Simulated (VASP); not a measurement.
These are optB86b-vdW, VASP's PBE PAW potentials (set 64) (plane waves; VASP) values and carry that method's errors.

VASP input:

**INCAR**
```
SYSTEM = K2S
PREC = Accurate
ENCUT = 520
EDIFF = 1E-7
NELM = 100
ALGO = Normal
LREAL = .FALSE.
LASPH = .TRUE.
ISMEAR = 0
SIGMA = 0.05
GGA = MK
PARAM1 = 0.1234
PARAM2 = 1.0
LUSE_VDW = .TRUE.
AGGAC = 0.0
LWAVE = .FALSE.
LCHARG = .FALSE.
LORBIT = 11
ICHARG = 11
```

File KPOINTS:
```
k-points along high-symmetry lines
15
Line-mode
Reciprocal
  0.000000   0.000000   0.000000 ! GAMMA
  0.500000   0.000000   0.500000 ! X

  0.500000   0.000000   0.500000 ! X
  0.625000   0.250000   0.625000 ! U

  0.375000   0.375000   0.750000 ! K
  0.000000   0.000000   0.000000 ! GAMMA

  0.000000   0.000000   0.000000 ! GAMMA
  0.500000   0.500000   0.500000 ! L

  0.500000   0.500000   0.500000 ! L
  0.500000   0.250000   0.750000 ! W

  0.500000   0.250000   0.750000 ! W
  0.500000   0.000000   0.500000 ! X
```

**POSCAR**
```
K2S
1
    0.0000000000     3.6851217586     3.6851217586
    3.6851217586     0.0000000000     3.6851217586
    3.6851217586     3.6851217586     0.0000000000
K S
2 1
Direct
  0.2500000000   0.2500000000   0.2500000000
  0.7500000000   0.7500000000   0.7500000000
  0.0000000000   0.0000000000   0.0000000000
```

POTCAR, in this order: K_sv S (PBE.64 set). Program: vasp_std. Read from the step before: CHGCAR.

The resulting files:

File OSZICAR:
```
       N       E                     dE             d eps       ncg     rms          rms(c)
DAV:   1     0.157094615439E+03    0.15709E+03   -0.11249E+04  2880   0.129E+03
DAV:   2     0.101488490144E+02   -0.14695E+03   -0.14532E+03  2960   0.343E+02
DAV:   3    -0.323286129276E+01   -0.13382E+02   -0.13257E+02  5448   0.787E+01
DAV:   4    -0.363168159356E+01   -0.39882E+00   -0.39871E+00  4024   0.123E+01
DAV:   5    -0.364935628899E+01   -0.17675E-01   -0.17674E-01  4864   0.164E+00
DAV:   6    -0.364949670436E+01   -0.14042E-03   -0.14041E-03  4088   0.188E-01
DAV:   7    -0.364950049624E+01   -0.37919E-05   -0.37919E-05  4992   0.224E-02
DAV:   8    -0.364950058931E+01   -0.93064E-07   -0.93052E-07  4416   0.385E-03
   1 F= -.36495006E+01 E0= -.36495006E+01  d E =-.153181E-15
```

OUTCAR:
```
 val. band max:       -0.3803174292   @ k =   0.5000   0.0000   0.5000

 cond. band min:       1.9184924375   @ k =   0.0000   0.0000   0.0000



 k-point     1 :       0.0000    0.0000    0.0000
  band No.  band energies     occupation
      1     -29.4934      2.00000
      2     -29.4055      2.00000
      3     -13.1506      2.00000
      4     -13.1506      2.00000
      5     -13.1506      2.00000
      6     -12.9032      2.00000
      7     -12.9032      2.00000
      8     -12.9032      2.00000
      9      -9.9904      2.00000
     10      -0.5935      2.00000
     11      -0.5935      2.00000
     12      -0.5935      2.00000
     13       1.9185      0.00000
     14       5.0654      0.00000
     15       5.0654      0.00000
     16       7.0289      0.00000

 k-point     2 :       0.0357    0.0000    0.0357
  band No.  band energies     occupation
      1     -29.4930      2.00000
      2     -29.4059      2.00000
      3     -13.1515      2.00000
      4     -13.1515      2.00000
      5     -13.1468      2.00000
      6     -12.9097      2.00000
      7     -12.9027      2.00000
      8     -12.9027      2.00000
      9      -9.9865      2.00000
     10      -0.6095      2.00000
     11      -0.5906      2.00000
     12      -0.5906      2.00000
     13       1.9581      0.00000
     14       5.0571      0.00000
     15       5.0757      0.00000
     16       7.0240      0.00000

 k-point     3 :       0.0714    0.0000    0.0714
  band No.  band energies     occupation
      1     -29.4919      2.00000
      2     -29.4069      2.00000
      3     -13.1539      2.00000
      4     -13.1539      2.00000
      5     -13.1353      2.00000
      6     -12.9286      2.00000
      7     -12.9013      2.00000
      8     -12.9013      2.00000
      9      -9.9752      2.00000
     10      -0.6540      2.00000
     11      -0.5823      2.00000
     12      -0.5823      2.00000
     13       2.0726      0.00000
     14       5.0284      0.00000
...
```

The density is held fixed in this step, so its total energy and stress have no physical meaning.

The compound is K2S in the antifluorite structure. It was relaxed first.
